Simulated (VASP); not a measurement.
Computed with PBE GGA, VASP's PBE PAW potentials (set 64) (plane waves; VASP 6.6.1).

VASP input:

### INCAR
```
EDIFFG=-0.001   # ionic stop
SYSTEM=HgS
NSW=30
PREC=Accurate
ENCUT=400   # plane-wave cut-off (eV)
ISIF=2   # forces and stress, cell fixed
LCHARG=.False.
EDIFF=1E-8   # SCF stop (eV)
LMAXMIX=6   # l cut-off of mixed one-centre charges
SIGMA=0.05   # width (eV)
ISMEAR=0
IBRION=1   # quasi-Newton
LWAVE=.False.
LASPH=.True.   # aspherical one-centre terms
GGA=PE   # PBE
LREAL=.False.
ALGO=Normal   # blocked Davidson
NELM=100
```

File KPOINTS:
```
Automatic mesh
0
Gamma
5 5 2
0 0 0
```

POSCAR:
```
HgS
1
    2.2273050165    -3.8578050848     0.0000000000
    2.2273050165     3.8578050848     0.0000000000
    0.0000000000     0.0000000000     9.7441541055
Hg S
3 3
Direct
  0.7624364452   0.0000000000   0.6666670000
  0.0000000000   0.7624364452   0.3333330000
  0.2375635549   0.2375635549   0.0000000000
  0.4517561739   0.0000000000   0.1666670000
  0.0000000000   0.4517561739   0.8333330000
  0.5482438261   0.5482438261   0.5000000000
```

POTCAR, in this order: Hg S (PBE.64 set). Program: vasp_std.

The resulting files:

File OSZICAR:
```
       N       E                     dE             d eps       ncg     rms          rms(c)
DAV:   1     0.333464409872E+03    0.33346E+03   -0.22100E+04   640   0.123E+03
DAV:   2     0.454682000019E+01   -0.32892E+03   -0.32191E+03   720   0.318E+02
DAV:   3    -0.153123564283E+02   -0.19859E+02   -0.19770E+02   792   0.772E+01
DAV:   4    -0.155624543820E+02   -0.25010E+00   -0.24995E+00   704   0.907E+00
DAV:   5    -0.155672627597E+02   -0.48084E-02   -0.48080E-02   784   0.124E+00    0.158E+01
DAV:   6    -0.136886097625E+02    0.18787E+01   -0.52528E+00   840   0.206E+01    0.123E+01
DAV:   7    -0.136977228427E+02   -0.91131E-02   -0.15956E+00   760   0.575E+00    0.539E+00
DAV:   8    -0.136801158926E+02    0.17607E-01   -0.17226E-01   728   0.342E+00    0.759E-01
DAV:   9    -0.136774779945E+02    0.26379E-02   -0.25839E-02   728   0.144E+00    0.198E-01
DAV:  10    -0.136777668549E+02   -0.28886E-03   -0.15436E-03   736   0.221E-01    0.169E-01
DAV:  11    -0.136778924326E+02   -0.12558E-03   -0.60601E-04   736   0.171E-01    0.488E-02
DAV:  12    -0.136779081474E+02   -0.15715E-04   -0.10244E-04   720   0.657E-02    0.317E-02
DAV:  13    -0.136779102425E+02   -0.20951E-05   -0.54408E-06   784   0.177E-02    0.212E-02
DAV:  14    -0.136779087942E+02    0.14482E-05   -0.56115E-06   752   0.190E-02    0.770E-03
DAV:  15    -0.136779089712E+02   -0.17699E-06   -0.20992E-06   768   0.760E-03    0.225E-03
DAV:  16    -0.136779088731E+02    0.98126E-07   -0.12343E-07   712   0.238E-03    0.120E-03
DAV:  17    -0.136779087941E+02    0.78970E-07   -0.15194E-08   488   0.641E-04    0.172E-04
DAV:  18    -0.136779087916E+02    0.25411E-08   -0.22397E-09   416   0.298E-04
   1 F= -.13677909E+02 E0= -.13677909E+02  d E =-.136779E+02
       N       E                     dE             d eps       ncg     rms          rms(c)
DAV:   1    -0.136779592318E+02   -0.50438E-04   -0.21192E-02   656   0.718E-01    0.270E-02
DAV:   2    -0.136779713186E+02   -0.12087E-04   -0.14328E-04   776   0.672E-02    0.118E-02
DAV:   3    -0.136779706133E+02    0.70531E-06   -0.22457E-06   736   0.887E-03    0.764E-03
DAV:   4    -0.136779702922E+02    0.32112E-06   -0.12364E-06   760   0.501E-03    0.230E-03
DAV:   5    -0.136779702778E+02    0.14440E-07   -0.12802E-07   648   0.157E-03    0.131E-03
DAV:   6    -0.136779702568E+02    0.20947E-07   -0.30725E-09   424   0.318E-04    0.900E-04
DAV:   7    -0.136779702419E+02    0.14905E-07   -0.90318E-09   352   0.449E-04    0.255E-04
DAV:   8    -0.136779702374E+02    0.44820E-08   -0.30619E-09   344   0.253E-04
   2 F= -.13677970E+02 E0= -.13677970E+02  d E =-.614459E-04
       N       E                     dE             d eps       ncg     rms          rms(c)
DAV:   1    -0.136780117475E+02   -0.41506E-04   -0.94249E-02   640   0.150E+00    0.341E-02
DAV:   2    -0.136780478498E+02   -0.36102E-04   -0.40580E-04   760   0.120E-01    0.171E-02
DAV:   3    -0.136780457271E+02    0.21227E-05   -0.65486E-06   728   0.149E-02    0.114E-02
DAV:   4    -0.136780447937E+02    0.93341E-06   -0.34175E-06   768   0.846E-03    0.352E-03
DAV:   5    -0.136780447869E+02    0.67939E-08   -0.31566E-07   720   0.265E-03    0.189E-03
DAV:   6    -0.136780447656E+02    0.21330E-07   -0.48851E-09   504   0.407E-04    0.123E-03
DAV:   7    -0.136780447402E+02    0.25426E-07   -0.27168E-08   496   0.760E-04    0.163E-04
DAV:   8    -0.136780447385E+02    0.16335E-08   -0.41847E-09   344   0.309E-04
   3 F= -.13678045E+02 E0= -.13678045E+02  d E =-.745011E-04
       N       E                     dE             d eps       ncg     rms          rms(c)
DAV:   1    -0.136780629175E+02   -0.18177E-04   -0.14280E-02   640   0.579E-01    0.105E-02
DAV:   2    -0.136780676642E+02   -0.47468E-05   -0.47479E-05   784   0.417E-02    0.464E-03
DAV:   3    -0.136780674405E+02    0.22368E-06   -0.76876E-07   736   0.496E-03    0.299E-03
DAV:   4    -0.136780673407E+02    0.99823E-07   -0.39686E-07   776   0.293E-03    0.860E-04
DAV:   5    -0.136780673521E+02   -0.11360E-07   -0.29866E-08   624   0.811E-04    0.505E-04
DAV:   6    -0.136780673600E+02   -0.79499E-08   -0.16299E-09   360   0.212E-04
   4 F= -.13678067E+02 E0= -.13678067E+02  d E =-.226215E-04
       N       E                     dE             d eps       ncg     rms          rms(c)
DAV:   1    -0.136779785966E+02    0.88756E-04   -0.51624E-01   640   0.349E+00    0.730E-02
DAV:   2    -0.136781583064E+02   -0.17971E-03   -0.18494E-03   784   0.259E-01    0.298E-02
DAV:   3    -0.136781492204E+02    0.90861E-05   -0.29692E-05   728   0.313E-02    0.194E-02
DAV:   4    -0.136781452492E+02    0.39712E-05   -0.15202E-05   776   0.181E-02    0.581E-03
DAV:   5    -0.136781454610E+02   -0.21185E-06   -0.12807E-06   704   0.520E-03    0.349E-03
DAV:   6    -0.136781455493E+02   -0.88280E-07   -0.63230E-08   784   0.123E-03    0.245E-03
DAV:   7    -0.136781455606E+02   -0.11305E-07   -0.10712E-07   712   0.152E-03    0.675E-04
DAV:   8    -0.136781455641E+02   -0.34579E-08   -0.13468E-08   464   0.502E-04
   5 F= -.13678146E+02 E0= -.13678146E+02  d E =-.782040E-04
       N       E                     dE             d eps       ncg     rms          rms(c)
DAV:   1    -0.136781425110E+02    0.30496E-05   -0.16187E-02   640   0.621E-01    0.190E-02
DAV:   2    -0.136781502087E+02   -0.76976E-05   -0.77333E-05   768   0.513E-02    0.716E-03
DAV:   3    -0.136781498991E+02    0.30952E-06   -0.11983E-06   752   0.657E-03    0.462E-03
DAV:   4    -0.136781497789E+02    0.12024E-06   -0.62106E-07   768   0.361E-03    0.152E-03
DAV:   5    -0.136781498030E+02   -0.24098E-07   -0.69772E-08   600   0.116E-03    0.865E-04
DAV:   6    -0.136781498225E+02   -0.19506E-07   -0.37812E-09   336   0.327E-04    0.569E-04
DAV:   7    -0.136781498268E+02   -0.43101E-08   -0.38687E-09   320   0.321E-04
   6 F= -.13678150E+02 E0= -.13678150E+02  d E =-.426274E-05
       N       E                     dE             d eps       ncg     rms          rms(c)
DAV:   1    -0.136781455433E+02    0.42792E-05   -0.97643E-03   640   0.483E-01    0.166E-02
DAV:   2    -0.136781508302E+02   -0.52869E-05   -0.52534E-05   768   0.416E-02    0.621E-03
DAV:   3    -0.136781506343E+02    0.19590E-06   -0.80214E-07   752   0.541E-03    0.400E-03
DAV:   4    -0.136781505634E+02    0.70920E-07   -0.42784E-07   768   0.297E-03    0.133E-03
DAV:   5    -0.136781505834E+02   -0.20038E-07   -0.51338E-08   600   0.983E-04    0.755E-04
DAV:   6    -0.136781506008E+02   -0.17387E-07   -0.24398E-09   336   0.267E-04    0.491E-04
DAV:   7    -0.136781506046E+02   -0.37699E-08   -0.27438E-09   320   0.268E-04
   7 F= -.13678151E+02 E0= -.13678151E+02  d E =-.777751E-06
```

### OUTCAR
```
------------------------ aborting loop because EDIFF is reached ----------------------------------------
  FORCE on cell =-STRESS in cart. coord.  units (eV):
  Direction    XX          YY          ZZ          XY          YZ          ZX
  --------------------------------------------------------------------------------------
  Total        0.0013858      0.0013858      0.0409166      0.0000000      0.0000000      0.0000000
  in kB        0.0132592      0.0132592      0.3914862      0.0000000      0.0000000      0.0000000
  external PRESSURE =       0.1393349 kB  Pullay stress =       0.0000000 kB
  volume of cell :      167.45
      direct lattice vectors                 reciprocal lattice vectors
     2.227305016 -3.857805085  0.000000000     0.224486541 -0.129607378  0.000000000
     2.227305016  3.857805085  0.000000000     0.224486541  0.129607378  0.000000000
     0.000000000  0.000000000  9.744154105     0.000000000  0.000000000  0.102625635
  FREE ENERGIE OF THE ION-ELECTRON SYSTEM (eV)
  ---------------------------------------------------
  free  energy   TOTEN  =       -13.6781506046 eV

  energy  without entropy=      -13.6781506046  energy(sigma->0) =      -13.67815060

 reached required accuracy - stopping structural energy minimisation
```
(Selected blocks of OUTCAR.)

### CONTCAR
```
HgS
   1.00000000000000
     2.2273050164999999   -3.8578050847999998    0.0000000000000000
     2.2273050164999999    3.8578050847999998    0.0000000000000000
     0.0000000000000000    0.0000000000000000    9.7441541054999998
  Hg              S
     3     3
Direct
     0.7645461906320133   -0.0000000000000000    0.6666669999999968
    -0.0000000000000000    0.7645461906320133    0.3333330000000032
     0.2354538094679881    0.2354538094679881    0.0000000000000000
     0.4516571334931628   -0.0000000000000000    0.1666669999999968
     0.0000000000000000    0.4516571334931628    0.8333330000000032
     0.5483428665068372    0.5483428665068372    0.5000000000000000
```

Without a dispersion term in the relaxation, distances and binding between the weakly bound layers, chains or molecules are unreliable, and so is what depends on them.

The compound is HgS in the cinnabar structure. This run relaxes the ions in a fixed cell. Symmetry was kept, so distortions that lower it aren't found. The start is the result of an earlier pass.
